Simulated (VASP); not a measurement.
These are PBE GGA with D4 dispersion, VASP's PBE PAW potentials (set 64) (plane waves; VASP 6.6.1) values and carry that method's errors.

VASP input:

KPOINTS:
```
Automatic mesh
0
Gamma
11 11 7
0 0 0
```

**POSCAR**
```
MnAs
1
    1.8015174418    -3.1203192856    -0.0000000000
    1.8015174418     3.1203192856     0.0000000000
    0.0000000000    -0.0000000000     5.4366125811
Mn As
2 2
Direct
  1.0000000000   0.0000000000   0.5000000000
  1.0000000000   0.0000000000   0.0000000000
  0.3333330000   0.6666670000   0.2500000000
  0.6666670000   0.3333330000   0.7500000000
```

### INCAR
```
# general
SYSTEM   =  MnAs
PREC     =  Accurate
ENCUT    =  520
LREAL    =  .FALSE.
LASPH    =  .TRUE.   # aspherical one-centre terms

# electronic loop
EDIFF    =  1E-7
NELM     =  100   # most electronic steps
ALGO     =  Normal   # blocked Davidson
LMAXMIX  =  4

# smearing
ISMEAR   =  -5   # tetrahedra, Bloechl

# functional
GGA      =  PE   # PBE
IVDW     =  13

# spin
ISPIN    =  2   # spin-polarised
MAGMOM   =  2.8 2.8 -0.1 -0.1

# ions
ISIF     =  2

# output
LWAVE    =  .FALSE.
LCHARG   =  .TRUE.
LORBIT   =  11   # lm-projected
NEDOS    =  601

# other
LEFG     =  .TRUE.
```

POTCAR, in this order: Mn_pv As (PBE.64 set). Program: vasp_std.

Task: What does the run give for the energy per atom (σ→0), cell moment, dispersion energy, band gap (on the k-mesh)?

Result: 
| Quantity | Value |
|---|---|
| energy per atom (σ→0) | -7.500 eV/atom |
| cell moment | 5.27 μB |
| dispersion energy | -1.757 eV |
| band gap (on the k-mesh) | none (metal, semimetal or under 0.01 eV) |

File OSZICAR:
```
...
DAV:  12    -0.282439957938E+02    0.32767E-04   -0.39749E-04  7705   0.179E-01    0.496E-02
DAV:  13    -0.282439590159E+02    0.36778E-04   -0.46020E-05  6878   0.419E-02    0.151E-02
DAV:  14    -0.282439511930E+02    0.78229E-05   -0.99354E-06  6890   0.208E-02    0.755E-03
DAV:  15    -0.282439525161E+02   -0.13231E-05   -0.62714E-07  6678   0.629E-03    0.239E-03
DAV:  16    -0.282439527523E+02   -0.23622E-06   -0.20528E-07  5150   0.280E-03    0.123E-03
DAV:  17    -0.282439524452E+02    0.30711E-06   -0.22309E-08  3335   0.109E-03    0.453E-04
DAV:  18    -0.282439523965E+02    0.48717E-07   -0.52345E-09  3299   0.481E-04
   1 F= -.30000527E+02 E0= -.30000527E+02  d E =0.000000E+00  mag=     5.2678
```

The compound is MnAs in the NiAs type structure. It was relaxed first, which changed the volume by -11 %.
